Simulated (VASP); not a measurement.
VASP runs on MgTe (zinc blende) share one base input (PBE GGA, plane waves, VASP's PBE PAW potentials (set 64)) and change the settings named in each case.

**POSCAR**
```
MgTe
1
    0.0000000000     3.2100000000     3.2100000000
    3.2100000000     0.0000000000     3.2100000000
    3.2100000000     3.2100000000     0.0000000000
Mg Te
1 1
Direct
  0.0000000000   0.0000000000   0.0000000000
  0.2500000000   0.2500000000   0.2500000000
```

File KPOINTS:
```
K-points
0
G
  7 7 7
0 0 0
```

INCAR:
```
ENCUT = 400   # plane-wave cut-off (eV)
SYSTEM = MgTe
ALGO = Normal   # blocked Davidson
LWAVE = F
PREC = Accurate
LASPH = T   # aspherical one-centre terms
ISMEAR = 0   # Gaussian
LMAXMIX = 4   # l cut-off of mixed one-centre charges
LREAL = F   # projection in real space or not
EDIFF = 1E-6   # SCF stop (eV)
LCHARG = F
NELM = 100   # most electronic steps
ISIF = 2   # forces and stress, cell fixed
SIGMA = 0.05
GGA = PE   # PBE
```

POTCAR, in this order: Mg Te (PBE.64 set). Program: vasp_std.

```tsv
change	E(σ→0) (eV/atom)	−TS (eV)
base run	-3.1954	0.0000
SIGMA = 0.01	-3.1954	0.0000
SIGMA = 0.3	-3.1954	0.0000
ISMEAR = 2, SIGMA = 0.3	-3.1951	0.0017
ISMEAR = 2, SIGMA = 0.1	-3.1955	0.0008
ISMEAR = -1, SIGMA = 0.1	-3.1954	0.0000
ISMEAR = -1, SIGMA = 0.2	-3.1953	-0.0005
ISMEAR = -5, SIGMA removed	-3.1954	0.0000
ISMEAR = -4, SIGMA removed	-3.1954	0.0000
```

The compound is MgTe in the zinc blende structure, whereas wurtzite is the usual form. The cell was not relaxed at this level.
